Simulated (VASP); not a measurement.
Calculation: r2SCAN meta-GGA, VASP's PBE PAW potentials (set 64) (plane waves; VASP).

The input files of a VASP run:

INCAR:
```
# general
SYSTEM   =  Ti3SiC2
PREC     =  Accurate
ENCUT    =  400   # plane-wave cut-off (eV)
LREAL    =  .FALSE.
LASPH    =  .TRUE.   # aspherical one-centre terms

# electronic loop
EDIFF    =  1E-6
NELM     =  100   # most electronic steps
ALGO     =  Normal
LMAXMIX  =  4
LMIXTAU  =  .TRUE.

# smearing
ISMEAR   =  0   # Gaussian
SIGMA    =  0.1

# functional
METAGGA  =  R2SCAN

# ions
ISIF     =  2   # forces and stress, cell fixed

# output
LWAVE    =  .FALSE.
LCHARG   =  .FALSE.
```

**POSCAR**
```
Ti3SiC2
1
    3.0814910000     0.0000000000     0.0000000000
   -1.5407460000     2.6686490000     0.0000000000
    0.0000000000     0.0000000000    17.7618820000
Ti Si C
6 2 4
Direct
  0.6666670000   0.3333330000   0.3649200000
  0.3333330000   0.6666670000   0.6350800000
  0.3333330000   0.6666670000   0.8649200000
  0.6666670000   0.3333330000   0.1350800000
  0.0000000000   0.0000000000   0.5000000000
  0.0000000000   0.0000000000   0.0000000000
  0.0000000000   0.0000000000   0.7500000000
  0.0000000000   0.0000000000   0.2500000000
  0.3333330000   0.6666670000   0.4275100000
  0.6666670000   0.3333330000   0.5724900000
  0.6666670000   0.3333330000   0.9275100000
  0.3333330000   0.6666670000   0.0724900000
```

### KPOINTS
```
kpoints
0
Gamma
 8 8 2
0.5 0.5 0.5
```

POTCAR, in this order: Ti_sv Si C (PBE.64 set). Program: vasp_std.

At this cut-off the stress carries a Pulay error, which pulls relaxed volumes low.

Estimate the energy per atom (σ→0), pressure, band gap (on the k-mesh).

- energy per atom (σ→0): -12.184 eV/atom
- band gap (on the k-mesh): none (metal, semimetal or under 0.01 eV)
- pressure: -3.07 GPa

**OSZICAR**
```
...
DAV:  45    -0.146212713497E+03   -0.47812E-04   -0.23938E-05  2297   0.237E-02    0.213E-01
DAV:  46    -0.146212714229E+03   -0.73227E-06   -0.20386E-05  2640   0.247E-02    0.189E-01
DAV:  47    -0.146212665323E+03    0.48905E-04   -0.93977E-05  2892   0.442E-02    0.152E-01
DAV:  48    -0.146212665642E+03   -0.31830E-06   -0.64702E-05  3000   0.396E-02    0.999E-02
DAV:  49    -0.146212657928E+03    0.77135E-05   -0.80678E-05  2402   0.430E-02    0.489E-02
DAV:  50    -0.146212656945E+03    0.98356E-06   -0.41845E-05  2760   0.267E-02    0.169E-02
DAV:  51    -0.146212656566E+03    0.37911E-06   -0.38849E-06  2142   0.113E-02
   1 F= -.14621266E+03 E0= -.14620721E+03  d E =-.108944E-01
```

The structure comes from a computed database's Ti3SiC2 entry. The cell was not relaxed at this level. The run is one of a series of settings (LMIXTAU = .TRUE., METAGGA = R2SCAN, POTCAR Ti_sv Si C (PBE.64 set) against the base run), some of them coarse on purpose.
